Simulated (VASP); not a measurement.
# NdAl2Ge2 (P1) in VASP: single point with r2SCAN

Aim: the single point of NdAl2Ge2 with r2SCAN.

Program: VASP 6.6.1. These are calculated values, not measurements. Logs are shortened: lines on timing, memory, paths and dates and some standing lists are left out, and cuts for length are marked.

## 1. The cell of the first run

The typed cell holds 5 atoms: a = 4.403 Å, b = 4.404 Å, c = 7.054 Å, α = 89.94°, β = 89.92°, γ = 59.86°.

## 2. Single point, r2SCAN

The input, POSCAR:

```
NdAl2Ge2
1.0
    2.1963250000      3.8156960000      0.0030110000
   -2.1981300000      3.8167380000      0.0023530000
    0.0010540000      0.0049560000      7.0537880000
Ge Al Nd
2 2 1
Direct
    0.3405090000      0.3521080000      0.2584590000
    0.6405460000      0.6810350000      0.7435650000
    0.3148590000      0.2946890000      0.6527320000
    0.6933500000      0.6501770000      0.3587940000
    0.9678830000      0.0386750000      0.9931070000
```

The input, INCAR.step1:

```
PREC = Accurate
ENCUT = 520
ISMEAR = -5
SIGMA = 0.0329
LREAL = False
LASPH = True
NELM = 100
LMAXMIX = 6
GGA = PE
ALGO = Normal
EDIFF = 1E-4
LWAVE = True
LCHARG = False
```

The input, INCAR.step2:

```
PREC = Accurate
ENCUT = 520
EDIFF = 1E-6
ISMEAR = 1
SIGMA = 0.0329
LREAL = False
LASPH = True
NELM = 100
ALGO = Normal
ISIF = 2
LWAVE = False
LCHARG = False
LMAXMIX = 6
METAGGA = R2SCAN
LMIXTAU = True
LORBIT = 11
ISTART = 1
```

The input, KPOINTS:

```
Automatic mesh
0
Gamma
  5 5 3
  0.5 0.5 0
```

Potentials or basis: VASP PAW PBE potentials, release 64 (Ge_d, Al, Nd).

On the command line:

```bash
$ cat potpaw_PBE.64/Ge_d/POTCAR potpaw_PBE.64/Al/POTCAR potpaw_PBE.64/Nd/POTCAR > POTCAR
$ cp INCAR.step1 INCAR
$ mpirun -np 1 vasp_std > vasp.out
$ cp INCAR.step2 INCAR
$ mpirun -np 1 vasp_std > vasp.out
```

OUTCAR:

```text
PREC = Accurate
   ENCUT = 520
   EDIFF = 1E-6
   ISMEAR = 1
   LREAL = False
   LASPH = True
   NELM = 100
   ISIF = 2
   METAGGA = R2SCAN
   LORBIT = 11
   ISTART = 1

 ion  position               nearest neighbor table
   1  0.341  0.352  0.258-   4 2.57   4 2.59   4 2.77   3 2.80   5 3.03   5 3.22   5 3.22
   2  0.641  0.681  0.744-   3 2.42   3 2.65   4 2.72   3 2.80   5 3.01   5 3.11   5 3.15
   3  0.315  0.295  0.653-   2 2.42   2 2.65   2 2.80   1 2.80   4 3.15   4 3.22   5 3.33
   4  0.693  0.650  0.359-   1 2.57   1 2.59   2 2.72   1 2.77   3 3.15   3 3.22
   5  0.968  0.039  0.993-   2 3.01   1 3.03   2 3.11   2 3.15   1 3.22   1 3.22   3 3.33

  Warning from LATTYP: Got some problem with cell dimensions!
  Tried to take original basis but could not verify dimensions!
  LATTYP: Found a triclinic cell.
 ALAT       =     4.4026569860
 B/A-ratio  =     0.9981370765
 C/A-ratio  =     1.6021665649
 COS(alpha) =     0.0002989907
 COS(beta)  =     0.0013673773
 COS(gamma) =     0.4986581069

  Lattice vectors:

 A1 = (  -2.1963250000,  -3.8156960000,  -0.0030110000)
 A2 = (  -4.3944550000,   0.0010420000,  -0.0006580000)
 A3 = (  -0.0010540000,  -0.0049560000,  -7.0537880000)

Analysis of symmetry for initial positions (statically):
=====================================================================
 Subroutine PRICEL returns:
 Original cell was already a primitive cell.

 Routine SETGRP: Setting up the symmetry group for a
 triclinic supercell.

 Subroutine GETGRP returns: Found  1 space group operations
 (whereof  1 operations were pure point group operations)
 out of a pool of  2 trial point group operations.

The static configuration has the point symmetry C_1 .

Analysis of symmetry for dynamics (positions and initial velocities):
=====================================================================
 Subroutine PRICEL returns:
 Original cell was already a primitive cell.

 Routine SETGRP: Setting up the symmetry group for a
 triclinic supercell.

 Subroutine GETGRP returns: Found  1 space group operations
 (whereof  1 operations were pure point group operations)
 out of a pool of  2 trial point group operations.

The dynamic configuration has the point symmetry C_1 .

 Subroutine INISYM returns: Found  1 space group operations
 (whereof  1 operations are pure point group operations),
 and found     1 'primitive' translations

----------------------------------------------------------------------------------------

                                     Primitive cell

  volume of cell :     118.2933

  direct lattice vectors                    reciprocal lattice vectors
     2.196325000  3.815696000  0.003011000     0.227590603  0.131073715 -0.000126100
    -2.198130000  3.816738000  0.002353000    -0.227528441  0.130966036 -0.000058019
     0.001054000  0.004956000  7.053788000    -0.000021251 -0.000099638  0.141767872

  length of vectors
     4.402656986  4.404460239  7.053789820     0.262636283  0.262528660  0.141767909

  position of ions in fractional coordinates (direct lattice)
     0.340509000  0.352108000  0.258459000
     0.640546000  0.681035000  0.743565000
     0.314859000  0.294689000  0.652732000
     0.693350000  0.650177000  0.358794000
     0.967883000  0.038675000  0.993107000

  ion indices of the primitive-cell ions
   primitive index   ion index
                 1           1
                 2           2
                 3           3
                 4           4
                 5           5

----------------------------------------------------------------------------------------

 KPOINTS: Automatic mesh

Automatic generation of k-mesh.
 Grid dimensions read from file:
 generate k-points for:    5    5    3

 Generating k-lattice:

  Cartesian coordinates                     Fractional coordinates (reciprocal lattice)
     0.045518121  0.026214743 -0.000025220     0.200000000  0.000000000  0.000000000
    -0.045505688  0.026193207 -0.000011604     0.000000000  0.200000000  0.000000000
    -0.000007084 -0.000033213  0.047255957     0.000000000  0.000000000  0.333333333

  Length of vectors
     0.052527257  0.052505732  0.047255970

  Shift w.r.t. Gamma in fractional coordinates (k-lattice)
     0.500000000  0.500000000  0.000000000

 Subroutine IBZKPT returns following result:
 ===========================================

 Found     38 irreducible k-points:

 Following reciprocal coordinates:
            Coordinates               Weight
  0.100000  0.100000  0.000000      2.000000
  0.300000  0.100000  0.000000      2.000000
  0.500000  0.100000  0.000000      2.000000
 -0.300000  0.100000  0.000000      2.000000
 -0.100000  0.100000 -0.000000      2.000000
  0.100000  0.300000  0.000000      2.000000
[... 16 lines left out ...]
 -0.100000  0.300000  0.333333      2.000000
  0.100000  0.500000  0.333333      2.000000
 [... further k-points ...]
   k-points           NKPTS =     38   k-points in BZ     NKDIM =     38   number of bands    NBANDS=     28
   number of dos      NEDOS =    301   number of ions     NIONS =      5
   total plane-waves  NPLWV =  69984
   dimension x,y,z NGX =    36 NGY =   36 NGZ =   54
   dimension x,y,z NGXF=    72 NGYF=   72 NGZF=  108
   ions per type =               2   2   1
   NGX,Y,Z   is equivalent  to a cutoff of  13.59, 13.59, 12.73 a.u.
   NGXF,Y,Z  is equivalent  to a cutoff of  27.19, 27.18, 25.45 a.u.
 SYSTEM =  unknown system
   PREC   = accura    normal or accurate (medium, high low for compatibility)
   ISTART =      1    job   : 0-new  1-cont  2-samecut
   ICHARG =      0    charge: 1-file 2-atom 10-const
   ISPIN  =      1    spin polarized calculation?
   LNONCOLLINEAR =      F non collinear calculations
   LSORBIT =      F    spin-orbit coupling
   LASPH  =      T    aspherical Exc in radial PAW
   ENCUT  =  520.0 eV  38.22 Ry    6.18 a.u.   8.19  8.19 13.12*2*pi/ulx,y,z
   NELM   =    100;   NELMIN=  2; NELMDL=  0     # of ELM steps
   EDIFF  = 0.1E-05   stopping-criterion for ELM
   LREAL  =      F    real-space projection
   EDIFFG = 0.1E-04   stopping-criterion for IOM
   NSW    =      0    number of steps for IOM
   IBRION =     -1    ionic relax: 0-MD 1-quasi-New 2-CG
   NFREE  =      0    steps in history (QN), initial steepest desc. (CG)
   ISIF   =      2    stress and relaxation
   ISYM   =      2    0-nonsym 1-usesym 2-fastsym
   POTIM  = 0.5000    time-step for ionic-motion
   TEBEG  =    0.0;   TEEND  =   0.0 temperature during run
   PSTRESS=    0.0 pullay stress
   NELECT =      48.0000    total number of electrons
   NUPDOWN=      -1.0000    fix difference up-down
   EMIN   =  10.00;   EMAX   =-10.00  energy-range for DOS
   EFERMI =   0.00;   METHOD = LEGACY
   ISMEAR =     1;   SIGMA  =   0.03  broadening in eV -4-tet -1-fermi 0-gaus
   EFERMI_NEDOS =   21; number of points for ismear=-14 and -15
   IALGO  =     38    algorithm
   IMIX   =      4    mixing-type and parameters
     AMIX     =   0.40;   BMIX     =  1.00
     AMIX_MAG =   1.60;   BMIX_MAG =  1.00
  volume/ion in A,a.u.               =      23.66       159.66
  Fermi-wavevector in a.u.,A,eV,Ry     =   1.211998  2.290344 19.986124  1.468939
  Thomas-Fermi vector in A             =   2.347496
   LORBIT       =     11    0 simple, 1 ext, 2 COOP (PROOUT), +10 PAW based schemes
   METAGGA = R2SCAN    functional components
   LHFCALC =     F    Hartree Fock is set to
   AEXX    =    0.0000 exact exchange contribution
   IVDW    =     0    specifies the selected vdW correction
   LEPSILON=     F    determine dielectric tensor
   LRPA    =     F    only Hartree local field effects (RPA)
 non-spin polarized calculation
 Methfessel and Paxton  Order N= 1 SIGMA  =   0.03
  energy-cutoff  :      520.00
  volume of cell :      118.29
 maximum number of plane-waves:      3199
 NGX is ok and might be reduce to    36
   NGX = 17   NGY = 17   NGZ = 27

 number of electron      47.9999999 magnetization

 Free energy of the ion-electron system (eV)
  ---------------------------------------------------
  ext. energy  EPLUGINS =         0.00000000
  ---------------------------------------------------
  free energy    TOTEN  =       -73.34915882 eV

  energy without entropy =      -73.34726382  energy(sigma->0) =      -73.34852715

 E-fermi :   5.4469     XC(G=0): -10.5133

 val. band max:        5.4465906945   @ k =  -0.3000  -0.3000   0.3333
 cond. band min:       5.4469348815   @ k =  -0.3000   0.3000  -0.0000
 fundamental gap:      0.0003441870
 Fermi energy:         5.4468986518

 k-point     1 :       0.1000    0.1000    0.0000
  band No.  band energies     occupation
      1     -32.9257      2.00000
      2     -19.5515      2.00000
      3     -19.5404      2.00000
      4     -19.5164      2.00000
      5     -19.5130      2.00000
      6     -19.5041      2.00000
[... 20 lines left out ...]
     27       6.2280      0.00000
     28       6.4783      0.00000

 k-point     2 :       0.3000    0.1000    0.0000
  band No.  band energies     occupation
      1     -32.9212      2.00000
      2     -19.5507      2.00000
      3     -19.5398      2.00000
      4     -19.5166      2.00000
      5     -19.5120      2.00000
      6     -19.5046      2.00000
[... 20 lines left out ...]
     27       6.4185      0.00000
     28       6.4527      0.00000

 k-point     3 :       0.5000    0.1000    0.0000
  band No.  band energies     occupation
      1     -32.9166      2.00000
      2     -19.5500      2.00000
      3     -19.5384      2.00000
      4     -19.5169      2.00000
      5     -19.5113      2.00000
      6     -19.5047      2.00000
[... 616 lines left out ...]
      3     -19.5376      2.00000
      4     -19.5169      2.00000
      5     -19.5126      2.00000
      6     -19.5043      2.00000
[... 20 lines left out ...]
     27       6.3026      0.00000
     28       6.4142      0.00000

 k-point    24 :       0.1000    0.5000    0.3333
  band No.  band energies     occupation
      1     -32.9167      2.00000
      2     -19.5500      2.00000
      3     -19.5373      2.00000
      4     -19.5169      2.00000
      5     -19.5124      2.00000
      6     -19.5043      2.00000
[... 20 lines left out ...]
     27       6.2292      0.00000
     28       6.4097      0.00000

 [... further k-points ...]
[... 5 lines left out ...]
  --------------------------------------------------------------------------------------
  -------------------------------------------------------------------------------------
  Total       -3.3448286     -4.8171874     -4.0759116     -0.4109595     -0.5839923      0.1984077
  in kB      -45.3027127    -65.2444966    -55.2045789     -5.5660796     -7.9096535      2.6872546
  external PRESSURE =     -55.2505961 kB  Pullay stress =       0.0000000 kB

 VOLUME and BASIS-vectors are now :
 -----------------------------------------------------------------------------
  energy-cutoff  :      520.00
  volume of cell :      118.29
      direct lattice vectors                 reciprocal lattice vectors
     2.196325000  3.815696000  0.003011000     0.227590603  0.131073715 -0.000126100
    -2.198130000  3.816738000  0.002353000    -0.227528441  0.130966036 -0.000058019
     0.001054000  0.004956000  7.053788000    -0.000021251 -0.000099638  0.141767872

 POSITION                                       TOTAL-FORCE (eV/Angst)
 -----------------------------------------------------------------------------------
     -0.02584      2.64446      1.82497         0.210030     -0.454105      0.474081
     -0.08937      5.04715      5.24848         0.759041     -0.489320     -0.404284
      0.04446      2.32939      4.60587        -0.865200      0.843168     -0.701412
      0.09403      5.12895      2.53447        -0.560513      0.234387      0.300982
      2.04182      3.84568      7.00817         0.456642     -0.134130      0.330633
 -----------------------------------------------------------------------------------
    total drift:                                0.000009     -0.002806     -0.002345

  FREE ENERGIE OF THE ION-ELECTRON SYSTEM (eV)
  ---------------------------------------------------
  free  energy   TOTEN  =       -73.3491588153 eV

  energy  without entropy=      -73.3472638173  energy(sigma->0) =      -73.34852715

 total charge

# of ion       s       p       d       f       tot
--------------------------------------------------
    1        1.109   1.323   9.981   0.000  12.414
    2        1.113   1.356   9.989   0.000  12.458
    3        0.415   0.333   0.000   0.000   0.748
    4        0.411   0.326   0.000   0.000   0.737
    5        1.995   5.266   0.454   3.249  10.964
--------------------------------------------------
tot          5.044   8.604  20.425   3.249  37.321
```

Wall time 23 min (1 thread of Intel Xeon Platinum 8488C (Sapphire Rapids), shared host); peak memory 0.37 GiB.

What came out:

| Quantity | Value |
| --- | --- |
| Free energy | -73.3492 eV |
| Pressure | -5.5 GPa |
| Largest force | 1.397 eV/Å |
| Band gap on the k mesh | zero (bands 24 and 25 overlap by 0.11 eV) |
| Valence electrons inside the program's atomic spheres | Ge 12.41, 12.46; Al 0.75, 0.74; Nd 10.96 |

Forces on the atoms (eV/Å):
```
Ge   0.210 -0.454  0.474
Ge   0.759 -0.489 -0.404
Al  -0.865  0.843 -0.701
Al  -0.561  0.234  0.301
Nd   0.457 -0.134  0.331
```

Caveat: the cell stands under tension; the PAW data sets were made with another functional, which shifts forces and pressure a little; spin-orbit coupling is left out, which moves the levels of the heavy elements; semilocal functionals describe open f shells poorly, which spoils levels, moments and volumes. Spin polarisation is off, so any magnetic state and its effect on volume and gap are missing.
